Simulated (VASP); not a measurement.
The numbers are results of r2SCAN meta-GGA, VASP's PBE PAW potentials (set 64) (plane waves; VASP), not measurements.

Input for VASP

File KPOINTS:
```
Automatic mesh
0
Gamma
7 7 7
0 0 0
```

**INCAR**
```
! general
SYSTEM  = KNbO3
PREC    = Accurate
ENCUT   = 520   ! plane-wave cut-off (eV)
LREAL   = F   ! projection in real space or not
LASPH   = T   ! aspherical one-centre terms
NBANDS  = 72

! electronic loop
EDIFF   = 1E-7   ! SCF stop (eV)
NELM    = 100   ! most electronic steps
ALGO    = Normal   ! blocked Davidson
LMAXMIX = 4
LMIXTAU = T

! smearing
ISMEAR  = 0   ! Gaussian
SIGMA   = 0.01   ! width (eV)

! functional
METAGGA = R2SCAN

! output
LWAVE   = F
LCHARG  = F
NEDOS   = 1001   ! DOS grid

! other
LOPTICS = T
LPEAD   = T
CSHIFT  = 0.1
```

### POSCAR
```
KNbO3
1
    2.8400961188     1.6397305576     2.3294355007
   -2.8400961188     1.6397305576     2.3294355007
    0.0000000000    -3.2794601285     2.3294355054
K Nb O
1 1 3
Direct
  0.9862056977   0.9862056977   0.9862056977
  0.4983034914   0.4983034914   0.4983034914
  0.9674294171   0.4707656969   0.4707656969
  0.4707656969   0.9674294171   0.4707656969
  0.4707656969   0.4707656969   0.9674294171
```

POTCAR, in this order: K_sv Nb_sv O (PBE.64 set). Program: vasp_std.

Output of the run:

File OUTCAR:
```
 ion  position               nearest neighbor table
   1  0.986  0.986  0.986-   3 2.76   4 2.76   5 2.76   3 2.84   4 2.84   3 2.84   4 2.84   5 2.84
                             5 2.84   2 3.41
   2  0.498  0.498  0.498-   5 1.89   4 1.89   3 1.89   5 2.14   4 2.14   3 2.14   1 3.41
   3  0.967  0.471  0.471-   2 1.89   2 2.14   1 2.76   1 2.84   1 2.84
   4  0.471  0.967  0.471-   2 1.89   2 2.14   1 2.76   1 2.84   1 2.84
   5  0.471  0.471  0.967-   2 1.89   2 2.14   1 2.76   1 2.84   1 2.84
  LATTYP: Found a trigonal (rhomboedric) cell.
 ALAT       =     4.0225773465
 COS(alpha) =     0.0030182550
 Subroutine PRICEL returns:
 Original cell was already a primitive cell.
 Subroutine GETGRP returns: Found  6 space group operations
The static configuration has the point symmetry C_3v.
The dynamic configuration has the point symmetry C_3v.
 Subroutine INISYM returns: Found  6 space group operations
 Subroutine IBZKPT returns following result:
 Found     44 irreducible k-points:

 Following reciprocal coordinates:
            Coordinates               Weight
  0.000000  0.000000  0.000000      1.000000
  0.142857  0.000000  0.000000      6.000000
  0.285714  0.000000  0.000000      6.000000
  0.428571  0.000000  0.000000      6.000000
...
```

**OSZICAR**
```
       N       E                     dE             d eps       ncg     rms          rms(c)
DAV:   1     0.369947520945E+03    0.36995E+03   -0.17662E+04  6336   0.574E+02
DAV:   2    -0.614183130250E+02   -0.43137E+03   -0.39084E+03  6712   0.221E+02
DAV:   3    -0.853892968977E+02   -0.23971E+02   -0.23191E+02 10448   0.522E+01
DAV:   4    -0.861649881103E+02   -0.77569E+00   -0.76771E+00  8584   0.726E+00
DAV:   5    -0.861765681063E+02   -0.11580E-01   -0.11578E-01  8080   0.982E-01    0.198E+01
DAV:   6    -0.643213124151E+02    0.21855E+02   -0.70235E+00  9976   0.177E+01    0.513E+00
DAV:   7    -0.620786745353E+02    0.22426E+01   -0.15677E+00  7168   0.462E+00    0.308E+00
DAV:   8    -0.658344133285E+02   -0.37557E+01   -0.60774E-01  6816   0.318E+00    0.128E+00
DAV:   9    -0.625803778574E+02    0.32540E+01   -0.40941E-01  6520   0.261E+00    0.489E-01
DAV:  10    -0.627347295930E+02   -0.15435E+00   -0.33749E-02  7280   0.788E-01    0.319E-01
DAV:  11    -0.627409768151E+02   -0.62472E-02   -0.41647E-03  6960   0.307E-01    0.110E-01
DAV:  12    -0.627860603852E+02   -0.45084E-01   -0.21600E-02  6832   0.603E-01    0.963E-02
DAV:  13    -0.627895731387E+02   -0.35128E-02   -0.30930E-03  6976   0.223E-01    0.515E-02
DAV:  14    -0.627894154657E+02    0.15767E-03   -0.35095E-04  7200   0.817E-02    0.296E-02
DAV:  15    -0.627897762777E+02   -0.36081E-03   -0.12186E-04  6960   0.494E-02    0.116E-02
DAV:  16    -0.627898191130E+02   -0.42835E-04   -0.31514E-05  7360   0.232E-02    0.767E-03
DAV:  17    -0.627898529766E+02   -0.33864E-04   -0.10594E-05  7736   0.123E-02    0.343E-03
DAV:  18    -0.627898567968E+02   -0.38202E-05   -0.86893E-07  7392   0.377E-03    0.235E-03
DAV:  19    -0.627898627722E+02   -0.59754E-05   -0.14960E-06  6952   0.536E-03    0.726E-04
DAV:  20    -0.627898627285E+02    0.43674E-07   -0.16421E-07  7912   0.155E-03
   1 F= -.62789863E+02 E0= -.62789863E+02  d E =-.925497E-49
 imaginary and real dielectric function
```

File OUTCAR:
```
------------------------ aborting loop because EDIFF is reached ----------------------------------------
  FORCE on cell =-STRESS in cart. coord.  units (eV):
  Direction    XX          YY          ZZ          XY          YZ          ZX
  --------------------------------------------------------------------------------------
  Total       -0.0123668     -0.0123668     -0.0484077      0.0000000     -0.0000000      0.0000000
  in kB       -0.3044119     -0.3044119     -1.1915646      0.0000000     -0.0000002      0.0000000
  external PRESSURE =      -0.6001295 kB  Pullay stress =       0.0000000 kB
  volume of cell :       65.09
      direct lattice vectors                 reciprocal lattice vectors
     2.840096119  1.639730558  2.329435501     0.176050380  0.101642736  0.143096171
    -2.840096119  1.639730558  2.329435501    -0.176050380  0.101642736  0.143096171
     0.000000000 -3.279460128  2.329435505     0.000000000 -0.203285472  0.143096214
 POSITION                                       TOTAL-FORCE (eV/Angst)
 -----------------------------------------------------------------------------------
      0.00000      0.00000      6.89191         0.000000     -0.000000     -0.009682
      0.00000      0.00000      3.48230         0.000000      0.000000      0.003756
      1.41057      0.81440      4.44680        -0.001775     -0.001025      0.001975
     -1.41057      0.81440      4.44680         0.001775     -0.001025      0.001975
      0.00000     -1.62879      4.44680         0.000000      0.002050      0.001975
 -----------------------------------------------------------------------------------
    total drift:                               -0.000000     -0.000012      0.006179
  FREE ENERGIE OF THE ION-ELECTRON SYSTEM (eV)
  ---------------------------------------------------
  free  energy   TOTEN  =       -62.7898627285 eV

  energy  without entropy=      -62.7898627285  energy(sigma->0) =      -62.78986273

 plasma frequency squared (from intraband transitions) (eV^2)
  --------------------------------------------------------------------------------------
       0.000       0.000       0.000
       0.000       0.000       0.000
       0.000       0.000       0.000

 plasma frequency squared (from interband transitions, int dw w eps(2)(w)) (eV^2)
  --------------------------------------------------------------------------------------
     653.241       0.000       0.000       0.000       0.000      -0.000
       0.000       0.000     653.241       0.000       0.000      -0.000
       0.000       0.000       0.000      -0.000     653.449       0.000
```
(Selected blocks of OUTCAR.)

File OUTCAR:
```
 val. band max:        2.6874488551   @ k =   0.4286   0.4286   0.4286

 cond. band min:       5.4592391128   @ k =   0.0000   0.0000   0.0000


 Fermi energy:         2.7887316156

 k-point     1 :       0.0000    0.0000    0.0000
  band No.  band energies     occupation
      1     -53.6863      2.00000
      2     -29.0756      2.00000
      3     -29.0756      2.00000
      4     -29.0313      2.00000
      5     -25.6893      2.00000
      6     -15.2918      2.00000
      7     -14.8552      2.00000
      8     -14.8552      2.00000
      9      -8.4653      2.00000
     10      -8.4636      2.00000
     11      -8.4636      2.00000
     12       0.5383      2.00000
     13       0.5648      2.00000
     14       0.5648      2.00000
     15       1.3352      2.00000
     16       1.3352      2.00000
     17       1.5071      2.00000
     18       1.7001      2.00000
     19       1.7586      2.00000
     20       1.7586      2.00000
     21       5.4592      0.00000
     22       5.4592      0.00000
     23       5.6953      0.00000
     24       8.9152      0.00000
     25       8.9152      0.00000
     26      10.1504      0.00000
     27      11.4290      0.00000
     28      11.4290      0.00000
     29      14.5588      0.00000
     30      14.5588      0.00000
     31      14.5652      0.00000
     32      18.9872      0.00000
     33      20.2205      0.00000
     34      20.2205      0.00000
     35      20.5672      0.00000
     36      23.7634      0.00000
     37      23.7634      0.00000
     38      24.4869      0.00000
     39      26.1449      0.00000
     40      26.1449      0.00000
     41      26.7623      0.00000
     42      27.5408      0.00000
     43      28.2383      0.00000
     44      28.2383      0.00000
     45      29.6959      0.00000
     46      29.8247      0.00000
     47      29.8247      0.00000
     48      32.5533      0.00000
     49      32.5735      0.00000
     50      32.5735      0.00000
     51      35.8524      0.00000
...
```

The structure comes from a computed database's KNbO3 entry (R3m); how it stands against other phases isn't given here. It was relaxed first.
